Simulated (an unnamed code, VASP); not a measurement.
## TaN (TaN strained to the junction's net): VASP beside the unnamed code

One calculation is typed for both programs; each brings its own data sets. How far apart do they land? The cell is generated by rule, not measured, and may not be a known phase. The structure shown is the end of the unnamed-code relaxation below.

Calculated with the unnamed code; plane waves, with VASP 6.6.1 beside it; PBE with D3(BJ).

**1. Starting point**

Symmetry: Fm-3m, No. 225, cubic system. Conventional cell: a = 4.382 Å, b = 4.382 Å, c = 4.382 Å, α = 90.00°, β = 90.00°, γ = 90.00°. Nearest to Ta lie 6 N at 2.19 Å. Nearest to N lie 6 Ta at 2.19 Å. Farther neighbours and most contacts between anions are not listed. That group holds within 0.01 Å; judged at 0.001 Å it is R-3m (No. 166).

Structure file:

```cif
data_structure
_symmetry_space_group_name_H-M 'Fm-3m'
_symmetry_Int_Tables_number 225
_cell_length_a 4.3824
_cell_length_b 4.3824
_cell_length_c 4.3824
_cell_angle_alpha 90.000
_cell_angle_beta 90.000
_cell_angle_gamma 90.000
_cell_volume 84.16
loop_
_atom_site_label
_atom_site_type_symbol
_atom_site_symmetry_multiplicity
_atom_site_Wyckoff_symbol
_atom_site_fract_x
_atom_site_fract_y
_atom_site_fract_z
_atom_site_occupancy
Ta1 Ta 4 a 0.00000 0.00000 0.00000 1
N1 N 4 b 0.00000 0.50000 0.00000 1
```

**2. The unnamed code: relaxation, PBE with D3(BJ)**

The unnamed code runs on its default PAW (the set named soft_2) files.

This run makes the geometry at which the two programs are then compared.

input.yaml

```yaml
crystal:
  lattice:
    - [3.097, 0.0, 0.0]
    - [-1.5485, 2.6820806755, 0.0]
    - [0.0, 0.0, 7.7043809547]
  atoms:
    - { symbol: Ta, position: [0.0, 0.0, 0.0] }
    - { symbol: "N", position: [0.3333333333, 0.6666666667, 0.1666666667] }
    - { symbol: Ta, position: [0.6666666667, 0.3333333333, 0.3333333333] }
    - { symbol: "N", position: [0.0, 0.0, 0.5] }
    - { symbol: Ta, position: [0.3333333333, 0.6666666667, 0.6666666667] }
    - { symbol: "N", position: [0.6666666667, 0.3333333333, 0.8333333333] }
kpoints:
  mp_grid: { grid: [12, 12, 4] }
scf:
  occupations: { method: fermi_dirac, width: 0.1 }
  max_iter: 150
hamiltonian:
  xc: pbe
  dispersion: d3bj
relax:
  f_tol: 0.01
  max_steps: 40
  cell: { fix: [a, b, angles] }
```

On the command line:

```console
$ dft run input.yaml --threads 4 --pin off --max-ram 10240MiB --backend cpu --events-out ev --progress --plain --runs-dir out
```

Numbers of over 12 decimals in the logs are rounded to 6 here.

Output:

```text
Engine: dft, aarch64-unknown-linux-gnu
Pseudopotentials: kind: paw
Pseudopotential: Ta, paw, valence charge 13, recommended cutoff 420 eV (normal), Ta.paw
Pseudopotential: N, paw, valence charge 5, recommended cutoff 420 eV (normal), N.paw
Functional definition: PBE
  parameter kappa = 0.804
  parameter beta = 0.066725
  exchange = pbe_x(kappa = kappa, mu = beta*pi^2/3)
  correlation = pbe_c(beta = beta)
Crystal: 6 atoms, lattice volume = 63.996 Å³
Basis set: ecut = 420 eV, 1225 PW (Γ), exchange–correlation on 48×48×108 points (8 copies of the dense FFT grid, shifted against one another)
Bands: 33, of which v1, the nominal top of the filled ones, is band 27 counted from 1 (26 counted from 0)
Symmetry: 36 space group operations
Space group: R-3m (ITA 166), of the structure as read, at distance tolerance 4.0e-5 Å
k-points: 69 of 576
Non-local potential: Ta, projectors of the file, l = 0: 3, l = 1: 2, l = 2: 2, l = 3: 1
Non-local potential: N, projectors of the file, l = 0: 2, l = 1: 2, l = 2: 1
PAW form: soft (Blöchl's): semilocal exchange-correlation on the pseudo side does not see the compensation charge
PAW one-centre angular grid: Ta, 590 points (default); XC on 64 Gauss nodes
PAW one-centre angular grid: N, 110 points (default); XC on 64 Gauss nodes
Initial density: superposition of atomic densities (neutral atoms: chi_scale 0, normalization atom), corrected by the library's trained network
Initial wavefunctions: pseudopotential atomic-orbital guess
Functional: x = pbe(κ = 0.804, μ = 0.219515), c = pbe(β = 0.066725)
SCF iter   1: F=—  HF=-30956.608132 eV  |F-HF|=—  |Δ(HF+E_count)|=         —  Δρ=1.88e-3  dr2=1.28e-3  ethr=1.77e-3  ⟨swp⟩=5.4  Hψ=20097  notcnv=0  defer=14
automatic band count: the SCF goes on with 39 bands, as 33 were too few: the levels above may hold too much charge
preconditioner: auto → Kerker (q_TF=auto, 2.652 Å⁻¹)  [metal: Δε(μ)=0.044 eV  Ē_g=10.980 eV  σ=0.100 eV  W_gap=0.11  n_scr=24 (ndim 8)  ℏωp=25.4 eV  f_vac=0.000  D(μ)=2.48/eV (n_scr^D=24)]
SCF iter   2: F=—  HF=-30956.608071 eV  |F-HF|=—  |Δ(HF+E_count)|=   6.17e-5  Δρ=9.86e-4  dr2=2.60e-4  ethr=2.36e-6  ⟨swp⟩=2.0  Hψ=5083  notcnv=0  defer=14
SCF iter   3: F=—  HF=-30956.608416 eV  |F-HF|=—  |Δ(HF+E_count)|=   3.46e-4  Δρ=1.81e-4  dr2=1.49e-5  ethr=4.82e-7  ⟨swp⟩=2.0  Hψ=3433  notcnv=0  defer=14
SCF iter   4: F=—  HF=-30956.608458 eV  |F-HF|=—  |Δ(HF+E_count)|=   4.15e-5  Δρ=4.83e-5  dr2=9.71e-7  ethr=2.76e-8  ⟨swp⟩=2.5  Hψ=3506  notcnv=0  defer=14
iter 5 did not close the SCF: its close was put off for the readings that it lacked (scf_convergence_deferred on its scf_iter line)
SCF iter   5: F=-30956.608458 eV  HF=-30956.608458 eV  |F-HF|=7.13e-9  |Δ(HF+E_count)|=   1.05e-7  Δρ=6.06e-6  dr2=1.25e-8  ethr=1.80e-9  ⟨swp⟩=2.7  Hψ=4482  notcnv=0  defer=14
SCF iter   6: F=-30956.608458 eV  HF=-30956.608458 eV  |F-HF|=6.55e-11  |Δ(HF+E_count)|=   8.76e-9  Δρ=1.17e-6  dr2=4.10e-10  ethr=2.31e-11  ⟨swp⟩=2.0  Hψ=7812  notcnv=0
SCF 1 converged in 6 iterations: F = -30956.608458 eV  dr2 = 4.10e-10
  greatest PAW one-centre occupation: 0.999 electrons in one spin orbital (limit 2), on the Ta atom at site 4 (counted from 0), in its partial waves of l = 0
relax step   1: F+E_penalty+E_count = -30956.60845806 eV  Δ(F+E_penalty+E_count) = +0.000e0 eV  max|allowed force component| = 1.167e-26 eV/Å  Δτ_max = 0.0000 Å  P = -3.931 GPa  Ω = 63.996 Å³  fix = [a, b, alpha, beta, gamma]  reactions: a -2.985, b -2.985 GPa  (6 SCF iters, dr2 threshold 1.00e-7 eV, accepted)
[...]
relax step   5: F+E_penalty+E_count = -30956.62451980 eV  Δ(F+E_penalty+E_count) = +2.488e-3 eV  max|allowed force component| = 3.446e-28 eV/Å  Δτ_max = 0.0000 Å  P = +0.612 GPa  Ω = 63.139 Å³  fix = [a, b, alpha, beta, gamma]  reactions: a +0.976, b +0.976 GPa  stress off target by 1.17e-1 GPa on what of the cell is left free  SCF on the basis re-selected at this cell (its energy is not comparable with the rows above)  (8 SCF iters)
[...]
relax step   6: F+E_penalty+E_count = -30956.62457760 eV  Δ(F+E_penalty+E_count) = -5.779e-5 eV  max|allowed force component| = 1.482e-27 eV/Å  Δτ_max = 0.0000 Å  P = +0.703 GPa  Ω = 63.122 Å³  energy of the carried Pulay correction = +5.181e-5 eV  fix = [a, b, alpha, beta, gamma]  reactions: a +1.055, b +1.055 GPa  (6 SCF iters, dr2 threshold 3.43e-8 eV, accepted)
[...]
relax step   7: F+E_penalty+E_count = -30956.62450667 eV  Δ(F+E_penalty+E_count) = +7.093e-5 eV  max|allowed force component| = 4.801e-28 eV/Å  Δτ_max = 0.0000 Å  P = +0.702 GPa  Ω = 63.122 Å³  fix = [a, b, alpha, beta, gamma]  reactions: a +1.054, b +1.054 GPa  stress off target by 2.11e-3 GPa on what of the cell is left free  SCF on the basis re-selected at this cell (its energy is not comparable with the rows above)  (7 SCF iters)
basis re-selected at this cell: Δ(F+E_penalty+E_count) = +7.093e-5 eV, ΔP = -0.001 GPa vs the last step (what re-selecting the basis moved, of the pressure what is left beyond the Pulay correction that the steps carried, after the strain that the cell walked since its last selection, with what the two solves' SCF thresholds leave and, on support functions, any second-order correction that the steps lacked; it is no m [...]
SCF converged after 7 iterations
Free energy (F): -30956.624507 eV
Harris-Foulkes:  -30956.624507 eV  (|F-HF|=7.28e-12)
Internal energy: -30956.546417 eV  (E = F + TS)
E sigma→0 (E₀):  -30956.585462 eV
Entropy (-TS):   -0.078090 eV (-13.015 meV/atom)
Fermi energy:    21.944590 eV
--- Per-component energies (eV) ---
  E_band       = -120.308458
  E_kinetic    = 1506.704327
  E_local      = -1728.141811  (includes V_loc(G=0)·N_el)
  E_nonlocal   = 180.529718
  E_hartree    = 584.401799
  E_xc         = -841.485210
  E_vxc        = -849.418621  (∫ρ·V_xc dr)
  E_paw        = -25573.526829  (= ΣΔE_a)
  E_vpaw       = -398.786422  (= ΣTr[D̂ρ^β])
  E_aug_tail   = 0.000753  (compensation charges beyond the density's cutoff)
  E_ewald      = -5082.162695
  E_disp       = -2.866469  (pairwise vdW)
  E_smearing   = -0.078090  (= −TS)
  E_closure    = -0.000000  (closes the sum)
  Σ components = -30956.624507   (vs F -30956.624507, Δ=0.00e0)
--- Forces (eV/Å), atoms counted from 1 ---
  atom   1  Ta    -0.00000000     0.00000000     0.00000000
  atom   2  N     -0.00000000     0.00000000     0.00000000
  atom   3  Ta    -0.00000000     0.00000000     0.00000000
  atom   4  N     -0.00000000     0.00000000     0.00000000
  atom   5  Ta    -0.00000000     0.00000000     0.00000000
  atom   6  N     -0.00000000     0.00000000     0.00000000
  max |Σ_I F_I| component: 1.75e-27 eV/Å
--- Stress (GPa, compression-positive) ---
        1.054333      -0.000000      -0.000000
        0.000000       1.054333      -0.000000
       -0.000000      -0.000000      -0.002105
  P = ⅓ Tr σ = 0.7022 GPa (7.022 kbar)
--- Relaxed structure (5 steps of the walk, 5 accepted, 2 SCFs on fresh bases) ---
  F+E_penalty+E_count = -30956.62450667 eV   max|allowed force component| = 4.801e-28 eV/Å   (the final SCF, on the basis selected at the relaxed cell)
  cell:  # Å, volume = 63.1224 Å³
    - [3.097000, 0, 0]
    - [-1.548500, 2.682081, 0]
    - [0, 0, 7.599240]
  atoms:
    - { symbol: Ta, position: [0, 0, 0] }
    - { symbol: N, position: [0.333333, 0.666667, 0.166667] }
    - { symbol: Ta, position: [0.666667, 0.333333, 0.333333] }
    - { symbol: N, position: [0, 0, 0.5] }
    - { symbol: Ta, position: [0.333333, 0.666667, 0.666667] }
    - { symbol: N, position: [0.666667, 0.333333, 0.833333] }
```

The job ended after 11 s (4 threads of Arm Neoverse V2, shared host; peak memory 0.46 GiB).

The column dr2 measures how far the density is from self-consistency, as an energy; F and HF (Harris–Foulkes) agree once it is small.

**3. VASP: single point, PBE with D3(BJ)**

The same cell, functional, mesh and smearing now go to VASP, with its own data sets.

Lines of VASP's logs that name or quote its potential files are left out.

INCAR

```
SYSTEM = TaN
PREC = Accurate
ENCUT = 600
EDIFF = 1E-06
NELM = 120
ISMEAR = -1
SIGMA = 0.1
LREAL = .FALSE.
ALGO = Normal
GGA = PE
IVDW = 12
NBANDS = 30
LASPH = .TRUE.
LORBIT = 11
LWAVE = .FALSE.
LCHARG = .FALSE.
ISIF = 2
GGA_COMPAT = .FALSE.
KPAR = 2
```

POSCAR

```
TaN
1.0
    3.0970000000      0.0000000000      0.0000000000
   -1.5485000000      2.6820806755      0.0000000000
    0.0000000000      0.0000000000      7.5992400427
Ta N
3 3
Direct
    0.0000000000      1.0000000000      1.0000000000
    0.6666666667      0.3333333333      0.3333333333
    0.3333333333      0.6666666667      0.6666666667
    0.3333333333      0.6666666667      0.1666666667
    0.0000000000      1.0000000000      0.5000000000
    0.6666666667      0.3333333333      0.8333333333
```

KPOINTS

```
Automatic mesh
0
Gamma
12 12 4
0 0 0
```

The projector-augmented-wave data sets are Ta_pv and N (PBE family, release 64).

On the command line:

```console
$ mpirun -np 2 vasp_std
```

Output:

```text
[banner, memory and clock lines left out]
running    2 mpi-ranks, on    1 nodes
 distrk:  each k-point on    1 cores,    2 groups
 distr:  one band on    1 cores,    1 groups

 POSCAR found type information on POSCAR TaN
 POSCAR found :  2 types and       6 ions
 LDA part: xc-table for (Slater+PW92), standard interpolation
 POSCAR, INCAR and KPOINTS ok, starting setup
 FFT: planning ... GRIDC
 FFT: planning ... GRID_SOFT
 FFT: planning ... GRID
 WAVECAR not read
 entering main loop
       N       E                     dE             d eps       ncg     rms          rms(c)
DAV:   1     0.483670846842E+03    0.48367E+03   -0.28774E+04  4140   0.189E+03
DAV:   2    -0.427220036232E+02   -0.52639E+03   -0.50977E+03  4738   0.524E+02
DAV:   3    -0.738013560850E+02   -0.31079E+02   -0.30236E+02  5184   0.119E+02
DAV:   4    -0.745455735512E+02   -0.74422E+00   -0.72236E+00  5416   0.164E+01
DAV:   5    -0.745641668613E+02   -0.18593E-01   -0.18410E-01  5210   0.183E+00    0.426E+01
DAV:   6    -0.657215311822E+02    0.88426E+01   -0.51410E+01  5206   0.408E+01    0.191E+01
DAV:   7    -0.655404633261E+02    0.18107E+00   -0.23776E+00  4970   0.876E+00    0.957E+00
DAV:   8    -0.654935362493E+02    0.46927E-01   -0.23172E-01  4924   0.329E+00    0.769E-01
DAV:   9    -0.654833607076E+02    0.10176E-01   -0.56023E-02  5150   0.113E+00    0.213E-01
DAV:  10    -0.654834504385E+02   -0.89731E-04   -0.51107E-03  5240   0.529E-01    0.110E-01
DAV:  11    -0.654831835469E+02    0.26689E-03   -0.88374E-04  5212   0.172E-01    0.271E-02
DAV:  12    -0.654831792089E+02    0.43380E-05   -0.13879E-04  5974   0.642E-02    0.695E-03
DAV:  13    -0.654831784907E+02    0.71818E-06   -0.61818E-06  4652   0.140E-02
   1 F= -.68348771E+02 E0= -.68309661E+02  d E =-.782205E-01
```

Parts of OUTCAR (step 3):

```text
ion  position               nearest neighbor table
   1  0.000  0.000  0.000-   4 2.19   6 2.19   4 2.19   6 2.19   6 2.19   4 2.19   2 3.10   3 3.10
                             3 3.10   2 3.10   3 3.10   2 3.10
   2  0.667  0.333  0.333-   4 2.19   4 2.19   4 2.19   5 2.19   5 2.19   5 2.19   1 3.10   1 3.10
                             1 3.10   3 3.10   3 3.10   3 3.10
   3  0.333  0.667  0.667-   6 2.19   6 2.19   6 2.19   5 2.19   5 2.19   5 2.19   1 3.10   1 3.10
                             1 3.10   2 3.10   2 3.10   2 3.10
   4  0.333  0.667  0.167-   2 2.19   2 2.19   2 2.19   1 2.19   1 2.19   1 2.19
   5  0.000  0.000  0.500-   2 2.19   3 2.19   3 2.19   2 2.19   2 2.19   3 2.19
   6  0.667  0.333  0.833-   3 2.19   3 2.19   3 2.19   1 2.19   1 2.19   1 2.19

  LATTYP: Found a hexagonal cell.
 ALAT       =     3.0970000000
 C/A-ratio  =     2.4537423451

 Subroutine GETGRP returns: Found 12 space group operations
 (whereof 12 operations were pure point group operations)

The static configuration has the point symmetry D_3d.

 Found     69 irreducible k-points:

   k-points           NKPTS =     69   k-points in BZ     NKDIM =     69   number of bands    NBANDS=     30

   dimension x,y,z NGX =    28 NGY =   28 NGZ =   64
   dimension x,y,z NGXF=    56 NGYF=   56 NGZF=  128

   ENCUT  =  600.0 eV  44.10 Ry    6.64 a.u.   6.19  6.19 15.18*2*pi/ulx,y,z

   NELECT =      48.0000    total number of electrons

 k-points in reciprocal lattice and weights: Automatic mesh
   0.00000000  0.00000000  0.00000000       0.002
   0.08333333  0.00000000  0.00000000       0.010
   0.16666667 -0.00000000  0.00000000       0.010
   0.25000000 -0.00000000  0.00000000       0.010
   0.33333333  0.00000000  0.00000000       0.010
   0.41666667 -0.00000000  0.00000000       0.010
   0.50000000 -0.00000000  0.00000000       0.005
   0.08333333  0.08333333  0.00000000       0.010
   0.16666667  0.08333333  0.00000000       0.021
[...]
0.33333333  0.25000000  0.50000000       0.021
   0.33333333  0.33333333  0.50000000       0.003

 average (electrostatic) potential at core
       1 -34.6841       2 -34.6841       3 -34.6841       4 -61.1466       5 -61.1466
       6 -61.1466

 E-fermi :   9.6543

 k-point     1 :       0.0000    0.0000    0.0000
  band No.  band energies     occupation
    ...
     24       7.5415      2.00000
     25       9.7330      0.62568
     26       9.7330      0.62567
     27       9.7336      0.62320
     28       9.7336      0.62319
     29      10.2923      0.00339
     30      10.2923      0.00339

 k-point     2 :       0.0833    0.0000    0.0000
  band No.  band energies     occupation
    ...
     22       7.5557      2.00000
     23       7.9236      2.00000
     24       7.9305      2.00000
     25       8.8004      1.99961
     26       9.4905      1.67469
     27       9.8718      0.20410
     28      10.0946      0.02419
     29      10.4921      0.00046
     30      10.8323      0.00002

 k-point     3 :       0.1667   -0.0000    0.0000
  band No.  band energies     occupation
    ...
     22       7.6151      2.00000
     23       7.6219      2.00000
     24       8.6583      1.99991
     25       8.6982      1.99986
     26       9.7603      0.51459
     27       9.7847      0.42716
     28      11.0175      0.00000
     29      11.6963      0.00000
     30      11.7079      0.00000

 Edisp (eV)   -2.86559

  Total       0.72609     0.72609     0.31016     0.00000     0.00000     0.00000
  in kB      18.42969    18.42969     7.87262     0.00000     0.00000     0.00000
  external pressure =       14.91 kB  Pullay stress =        0.00 kB

  energy-cutoff  :      600.00
  volume of cell :       63.12
      direct lattice vectors                 reciprocal lattice vectors
     3.097000000  0.000000000  0.000000000     0.322893122  0.186422431  0.000000000
    -1.548500000  2.682080675  0.000000000     0.000000000  0.372844862  0.000000000
     0.000000000  0.000000000  7.599240043     0.000000000  0.000000000  0.131592106

 POSITION                                       TOTAL-FORCE (eV/Angst)
 -----------------------------------------------------------------------------------
      0.00000      0.00000      0.00000        -0.000000     -0.000000     -0.000000
      1.54850      0.89403      2.53308        -0.000000     -0.000000     -0.000000
     -0.00000      1.78805      5.06616         0.000000      0.000000     -0.000000
     -0.00000      1.78805      1.26654         0.000000      0.000000      0.000000
      0.00000      0.00000      3.79962        -0.000000     -0.000000     -0.000000
      1.54850      0.89403      6.33270        -0.000000     -0.000000     -0.000000
 -----------------------------------------------------------------------------------
    total drift:                               -0.000000      0.000000      0.000000

  FREE ENERGIE OF THE ION-ELECTRON SYSTEM (eV)
  ---------------------------------------------------
  free  energy   TOTEN  =       -68.3487713163 eV

  energy  without entropy=      -68.2705508004  energy(sigma->0) =      -68.30966106

 total charge
# of ion       s       p       d       tot
------------------------------------------
    1        0.276   6.227   2.464   8.968
    2        0.276   6.227   2.464   8.968
    3        0.276   6.227   2.464   8.968
    4        1.227   2.541   0.000   3.769
    5        1.227   2.541   0.000   3.769
    6        1.227   2.541   0.000   3.769
--------------------------------------------------
tot          4.510  26.305   7.393  38.209

[... 3 further parts left out ...]
```

The run ends at a pressure of 1.49 GPa.

**4. Side by side**

Known differences besides the potentials themselves: the data sets hold 54 valence electrons in the unnamed code (on its default PAW (the set named soft_2) files) and 48 in VASP; the cutoff is 420 eV in the unnamed code and 600 eV in VASP; the unnamed code's pressure holds a Pulay correction, VASP's none. Total energies have different zeros and are not compared.

The two programs side by side:

```
      quantity  unnamed  VASP  difference
pressure (GPa)    0.70  1.49       -0.79
```

**5. Outcome**

* difference in pressure (single point, PBE with D3(BJ)): -0.79 GPa

**Reading.** The difference in pressure is -0.79 GPa (single point, PBE with D3(BJ)), within the 1 GPa picked in this series as the mark of a large difference. The data sets hold unlike numbers of valence electrons (54 in the unnamed code and 48 in VASP), so part of the differences may come from the potentials. Such differences can come from data sets, numerical settings and the points named under the comparisons, not from the functional's error against experiment.

[Lines on the potential files, build, host, timing and source positions are cut from VASP's logs without a mark.]

[Logs are printed without paths, hosts, clocks, repeated set-up lines and the standing remarks that a program may print on its own settings, such as how far it seeks lower states.]

[Hosts, paths, dates, database ids (printed as entryN), source tags and the programs' standing remarks are cut or masked in the printed files.]

[VASP runs that did not converge can be left out without a line of their own.]
